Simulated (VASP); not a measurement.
# K2Pt (Fm-3m) in VASP: further runs

The runs below take K2Pt through single point, with PBEsol.

Everything below comes from runs of VASP 6.6.1. Logs are shortened: lines on timing, memory, paths and dates and some standing lists are left out, and cuts for length are marked.

**1. The cell of the first run**

It takes space group Fm-3m (No. 225, cubic). The conventional cell has a = 5.572 Å, b = 5.572 Å, c = 5.572 Å, α = 90.00°, β = 90.00°, γ = 90.00°. Within 3.2 Å of K (site symmetry -43m) lie 4 Pt at 2.41 Å and 6 K at 2.79 Å. Within 3.2 Å of Pt (site symmetry m-3m) lie 8 K at 2.41 Å.

**2. Single point, PBEsol (14.42 Å³/atom)**

The input, INCAR:

```
PREC     = Accurate       # precision mode
ENCUT    = 520            # plane-wave cutoff, eV
EDIFF    = 1E-7           # SCF threshold, eV
ISMEAR   = -1             # smearing method
SIGMA    = 0.03           # smearing width, eV
LREAL    = False          # projectors in reciprocal space
LASPH    = True           # aspherical terms in the spheres
NELM     = 100            # most SCF steps
ALGO     = Normal         # electronic algorithm
ISIF     = 2              # what is computed and relaxed
LWAVE    = False          # write WAVECAR
LCHARG   = False          # write CHGCAR
GGA      = PS             # functional
NBANDS   = 21             # bands
```

The input, KPOINTS:

```
regular mesh
0
Gamma
  7 7 7
```

The input, POSCAR:

```
K2Pt
1.0
    0.0000000000      2.7862058637      2.7862058637
    2.7862058637      0.0000000000      2.7862058637
    2.7862058637      2.7862058637      0.0000000000
K Pt
2 1
Direct
    0.7500000000      0.7500000000      0.7500000000
    0.2500000000      0.2500000000      0.2500000000
    0.0000000000      0.0000000000      0.0000000000
```

Potentials or basis: VASP PAW PBE potentials, release 64 (K_sv, Pt).

Command:

```
$ cat potpaw_PBE.64/K_sv/POTCAR potpaw_PBE.64/Pt/POTCAR > POTCAR
$ mpirun -np 1 vasp_std > vasp.out
```

OUTCAR:

```text
PREC = Accurate
   ENCUT = 520
   EDIFF = 1E-7
   ISMEAR = -1
   LREAL = False
   LASPH = True
   NELM = 100
   ISIF = 2
   GGA = PS

 ion  position               nearest neighbor table
   1  0.750  0.750  0.750-   3 2.41   3 2.41   3 2.41   3 2.41   2 2.79   2 2.79   2 2.79   2 2.79
                             2 2.79   2 2.79
   2  0.250  0.250  0.250-   3 2.41   3 2.41   3 2.41   3 2.41   1 2.79   1 2.79   1 2.79   1 2.79
                             1 2.79   1 2.79
   3  0.000  0.000  0.000-   1 2.41   2 2.41   1 2.41   1 2.41   1 2.41   2 2.41   2 2.41   2 2.41

  LATTYP: Found a face centered cubic cell.
 ALAT       =     5.5724117274

  Lattice vectors:

 A1 = (   0.0000000000,   2.7862058637,   2.7862058637)
 A2 = (   2.7862058637,   0.0000000000,   2.7862058637)
 A3 = (   2.7862058637,   2.7862058637,   0.0000000000)

Analysis of symmetry for initial positions (statically):
=====================================================================
 Subroutine PRICEL returns:
 Original cell was already a primitive cell.

 Routine SETGRP: Setting up the symmetry group for a
 face centered cubic supercell.

 Subroutine GETGRP returns: Found 48 space group operations
 (whereof 48 operations were pure point group operations)
 out of a pool of 48 trial point group operations.

The static configuration has the point symmetry O_h .

Analysis of symmetry for dynamics (positions and initial velocities):
=====================================================================
 Subroutine PRICEL returns:
 Original cell was already a primitive cell.

 Routine SETGRP: Setting up the symmetry group for a
 face centered cubic supercell.

 Subroutine GETGRP returns: Found 48 space group operations
 (whereof 48 operations were pure point group operations)
 out of a pool of 48 trial point group operations.

The dynamic configuration has the point symmetry O_h .

 Subroutine INISYM returns: Found 48 space group operations
 (whereof 48 operations are pure point group operations),
 and found     1 'primitive' translations

----------------------------------------------------------------------------------------

                                     Primitive cell

  volume of cell :      43.2583

  direct lattice vectors                    reciprocal lattice vectors
     0.000000000  2.786205864  2.786205864    -0.179455512  0.179455512  0.179455512
     2.786205864  0.000000000  2.786205864     0.179455512 -0.179455512  0.179455512
     2.786205864  2.786205864  0.000000000     0.179455512  0.179455512 -0.179455512

  length of vectors
     3.940290120  3.940290120  3.940290120     0.310826065  0.310826065  0.310826065

  position of ions in fractional coordinates (direct lattice)
     0.750000000  0.750000000  0.750000000
     0.250000000  0.250000000  0.250000000
     0.000000000  0.000000000  0.000000000

  ion indices of the primitive-cell ions
   primitive index   ion index
                 1           1
                 2           2
                 3           3

----------------------------------------------------------------------------------------

 KPOINTS: regular mesh

Automatic generation of k-mesh.
 Grid dimensions read from file:
 generate k-points for:    7    7    7

 Generating k-lattice:

  Cartesian coordinates                     Fractional coordinates (reciprocal lattice)
    -0.025636502  0.025636502  0.025636502     0.142857143  0.000000000  0.000000000
     0.025636502 -0.025636502  0.025636502     0.000000000  0.142857143  0.000000000
     0.025636502  0.025636502 -0.025636502     0.000000000  0.000000000  0.142857143

  Length of vectors
     0.044403724  0.044403724  0.044403724

  Shift w.r.t. Gamma in fractional coordinates (k-lattice)
     0.000000000  0.000000000  0.000000000

 Subroutine IBZKPT returns following result:
 ===========================================

 Found     20 irreducible k-points:

 Following reciprocal coordinates:
            Coordinates               Weight
  0.000000  0.000000  0.000000      1.000000
  0.142857  0.000000  0.000000      8.000000
  0.285714  0.000000  0.000000      8.000000
  0.428571  0.000000  0.000000      8.000000
  0.142857  0.142857  0.000000      6.000000
  0.285714  0.142857  0.000000     24.000000
[... 12 lines left out ...]
 -0.428571  0.428571  0.142857     24.000000
 -0.285714  0.428571  0.142857     24.000000
   k-points           NKPTS =     20   k-points in BZ     NKDIM =     20   number of bands    NBANDS=     21
   number of dos      NEDOS =    301   number of ions     NIONS =      3
   total plane-waves  NPLWV =  27000
   dimension x,y,z NGX =    30 NGY =   30 NGZ =   30
   dimension x,y,z NGXF=    60 NGYF=   60 NGZF=   60
   ions per type =               2   1
   NGX,Y,Z   is equivalent  to a cutoff of  12.66, 12.66, 12.66 a.u.
   NGXF,Y,Z  is equivalent  to a cutoff of  25.31, 25.31, 25.31 a.u.
 SYSTEM =  unknown system
   PREC   = accura    normal or accurate (medium, high low for compatibility)
   ISTART =      0    job   : 0-new  1-cont  2-samecut
   ICHARG =      2    charge: 1-file 2-atom 10-const
   ISPIN  =      1    spin polarized calculation?
   LNONCOLLINEAR =      F non collinear calculations
   LSORBIT =      F    spin-orbit coupling
   LASPH  =      T    aspherical Exc in radial PAW
   ENCUT  =  520.0 eV  38.22 Ry    6.18 a.u.   7.33  7.33  7.33*2*pi/ulx,y,z
   NELM   =    100;   NELMIN=  2; NELMDL= -5     # of ELM steps
   EDIFF  = 0.1E-06   stopping-criterion for ELM
   LREAL  =      F    real-space projection
   EDIFFG = 0.1E-05   stopping-criterion for IOM
   NSW    =      0    number of steps for IOM
   IBRION =     -1    ionic relax: 0-MD 1-quasi-New 2-CG
   NFREE  =      0    steps in history (QN), initial steepest desc. (CG)
   ISIF   =      2    stress and relaxation
   ISYM   =      2    0-nonsym 1-usesym 2-fastsym
   POTIM  = 0.5000    time-step for ionic-motion
   TEBEG  =    0.0;   TEEND  =   0.0 temperature during run
   PSTRESS=    0.0 pullay stress
   NELECT =      28.0000    total number of electrons
   NUPDOWN=      -1.0000    fix difference up-down
   EMIN   =  10.00;   EMAX   =-10.00  energy-range for DOS
   EFERMI =   0.00;   METHOD = LEGACY
   ISMEAR =    -1;   SIGMA  =   0.03  broadening in eV -4-tet -1-fermi 0-gaus
   EFERMI_NEDOS =   21; number of points for ismear=-14 and -15
   IALGO  =     38    algorithm
   IMIX   =      4    mixing-type and parameters
     AMIX     =   0.40;   BMIX     =  1.00
     AMIX_MAG =   1.60;   BMIX_MAG =  1.00
  volume/ion in A,a.u.               =      14.42        97.31
  Fermi-wavevector in a.u.,A,eV,Ry     =   1.416134  2.676105 27.285601  2.005435
  Thomas-Fermi vector in A             =   2.537500
   LORBIT       =      0    0 simple, 1 ext, 2 COOP (PROOUT), +10 PAW based schemes
   GGA     = PS    functional components
   LHFCALC =     F    Hartree Fock is set to
   AEXX    =    0.0000 exact exchange contribution
   IVDW    =     0    specifies the selected vdW correction
   LEPSILON=     F    determine dielectric tensor
   LRPA    =     F    only Hartree local field effects (RPA)
 non-spin polarized calculation
  energy-cutoff  :      520.00
  volume of cell :       43.26
 maximum number of plane-waves:      1211
 NGX is ok and might be reduce to    30
   NGX = 15   NGY = 15   NGZ = 15

 number of electron      27.9999998 magnetization

 Free energy of the ion-electron system (eV)
  ---------------------------------------------------
  ext. energy  EPLUGINS =         0.00000000
  ---------------------------------------------------
  free energy    TOTEN  =         0.79832399 eV

  energy without entropy =        0.79945124  energy(sigma->0) =        0.79888761

 E-fermi :   8.0666     XC(G=0): -12.2147

 val. band max:        7.9954860611   @ k =   0.4286   0.4286   0.0000
 cond. band min:       8.1153568612   @ k =   0.2857   0.2857   0.0000
 fundamental gap:      0.1198708001
 Fermi energy:         8.0665680475

 k-point     1 :       0.0000    0.0000    0.0000
  band No.  band energies     occupation
      1     -23.8046      2.00000
      2     -22.2024      2.00000
      3      -8.2537      2.00000
      4      -8.2537      2.00000
      5      -8.2537      2.00000
      6      -5.7570      2.00000
[... 13 lines left out ...]
     20      15.8878      0.00000
     21      19.9417      0.00000

 k-point     2 :       0.1429    0.0000    0.0000
  band No.  band energies     occupation
      1     -23.7149      2.00000
      2     -22.2881      2.00000
      3      -8.1526      2.00000
      4      -8.1526      2.00000
      5      -8.0759      2.00000
      6      -6.0760      2.00000
[... 13 lines left out ...]
     20      17.1299      0.00000
     21      18.3110      0.00000

 k-point     3 :       0.2857    0.0000    0.0000
  band No.  band energies     occupation
      1     -23.4754      2.00000
      2     -22.5123      2.00000
      3      -7.8746      2.00000
      4      -7.8746      2.00000
      5      -7.6906      2.00000
      6      -6.7118      2.00000
[... 13 lines left out ...]
     20      16.2432      0.00000
     21      17.3118      0.00000

 k-point     4 :       0.4286    0.0000    0.0000
  band No.  band energies     occupation
      1     -23.1602      2.00000
      2     -22.8092      2.00000
      3      -7.5137      2.00000
      4      -7.5137      2.00000
      5      -7.4695      2.00000
      6      -7.0901      2.00000
[... 13 lines left out ...]
     20      15.7228      0.00000
     21      15.7316      0.00000

 k-point     5 :       0.1429    0.1429    0.0000
  band No.  band energies     occupation
      1     -23.6875      2.00000
      2     -22.3113      2.00000
      3      -8.2429      2.00000
      4      -8.2429      2.00000
      5      -7.7636      2.00000
      6      -6.5835      2.00000
[... 13 lines left out ...]
     20      17.5196      0.00000
     21      18.2489      0.00000

 k-point     6 :       0.2857    0.1429    0.0000
  band No.  band energies     occupation
      1     -23.5063      2.00000
      2     -22.4741      2.00000
      3      -8.1350      2.00000
      4      -8.1310      2.00000
      5      -7.3200      2.00000
      6      -7.2065      2.00000
[... 13 lines left out ...]
     20      16.4391      0.00000
     21      16.8944      0.00000

 k-point     7 :       0.4286    0.1429    0.0000
  band No.  band energies     occupation
      1     -23.2320      2.00000
      2     -22.7233      2.00000
      3      -7.9447      2.00000
      4      -7.8841      2.00000
      5      -7.8602      2.00000
      6      -6.6360      2.00000
[... 13 lines left out ...]
     20      15.2462      0.00000
     21      15.6420      0.00000
[... 195 lines left out ...]
      1     -23.0945      2.00000
      2     -22.7835      2.00000
      3      -9.1938      2.00000
      4      -8.1419      2.00000
      5      -8.0559      2.00000
      6      -5.9578      2.00000
[... 13 lines left out ...]
     20      15.6176      0.00000
     21      15.8649      0.00000

 k-point    17 :       0.4286    0.2857    0.1429
  band No.  band energies     occupation
      1     -23.3190      2.00000
      2     -22.6314      2.00000
      3      -8.3321      2.00000
      4      -7.9890      2.00000
      5      -7.7811      2.00000
      6      -6.5791      2.00000
[... 13 lines left out ...]
     20      15.6512      0.00000
     21      15.6784      0.00000

 k-point    18 :      -0.4286    0.2857    0.1429
  band No.  band energies     occupation
      1     -23.0812      2.00000
      2     -22.8406      2.00000
      3      -8.4991      2.00000
      4      -8.3083      2.00000
      5      -7.3554      2.00000
      6      -6.8522      2.00000
[... 13 lines left out ...]
     20      14.3850      0.00000
     21      15.6024      0.00000

 k-point    19 :      -0.4286    0.4286    0.1429
  band No.  band energies     occupation
      1     -23.0955      2.00000
      2     -22.7956      2.00000
      3      -8.9801      2.00000
      4      -8.3546      2.00000
      5      -7.7542      2.00000
      6      -6.3122      2.00000
[... 13 lines left out ...]
     20      14.9033      0.00000
     21      15.9413      0.00000

 k-point    20 :      -0.2857    0.4286    0.1429
  band No.  band energies     occupation
      1     -22.9652      2.00000
      2     -22.9264      2.00000
      3      -8.9027      2.00000
      4      -8.4555      2.00000
      5      -7.3446      2.00000
      6      -6.7929      2.00000
[... 13 lines left out ...]
     20      14.6135      0.00000
     21      16.3622      0.00000

------------------------ aborting loop because EDIFF is reached ----------------------------------------

  FORCE on cell =-STRESS in cart. coord.  units (eV):
  Direction    XX          YY          ZZ          XY          YZ          ZX
  --------------------------------------------------------------------------------------
  -------------------------------------------------------------------------------------
  Total       30.8978726     30.8978726     30.8978726      0.0000000     -0.0000000      0.0000000
  in kB     1144.3781544   1144.3781544   1144.3781544      0.0000000     -0.0000000      0.0000000
  external PRESSURE =    1144.3781544 kB  Pullay stress =       0.0000000 kB

 VOLUME and BASIS-vectors are now :
 -----------------------------------------------------------------------------
  energy-cutoff  :      520.00
  volume of cell :       43.26
      direct lattice vectors                 reciprocal lattice vectors
     0.000000000  2.786205864  2.786205864    -0.179455512  0.179455512  0.179455512
     2.786205864  0.000000000  2.786205864     0.179455512 -0.179455512  0.179455512
     2.786205864  2.786205864  0.000000000     0.179455512  0.179455512 -0.179455512

 POSITION                                       TOTAL-FORCE (eV/Angst)
 -----------------------------------------------------------------------------------
      4.17931      4.17931      4.17931        -0.000000     -0.000000     -0.000000
      1.39310      1.39310      1.39310         0.000000      0.000000      0.000000
      0.00000      0.00000      0.00000         0.000000      0.000000      0.000000
 -----------------------------------------------------------------------------------
    total drift:                               -0.000000     -0.000000      0.000000

  FREE ENERGIE OF THE ION-ELECTRON SYSTEM (eV)
  ---------------------------------------------------
  free  energy   TOTEN  =         0.7983239852 eV

  energy  without entropy=        0.7994512372  energy(sigma->0) =        0.79888761
```

Wall time 24 s (1 thread of Intel Xeon Platinum 8259CL at 2.50GHz (Skylake/Cascade Lake), shared host); peak memory 0.17 GiB.

Results:

| Quantity | Value |
| --- | --- |
| Free energy | 0.7983 eV |
| Pressure | 114.4 GPa |

Levels at points of the mesh, in eV from the Fermi level:
```tsv
k point	band 12	band 13	band 14	band 15	band 16	band 17
(0.00, 0.00, 0.00)	-2.07	-2.07	-2.07	0.87	0.87	0.87
```

Caveat: the cell stands under pressure; the PAW data sets were made with another functional, which shifts forces and pressure a little; spin-orbit coupling is left out, which moves the levels of the heavy elements.

[end of part 1 of 2]
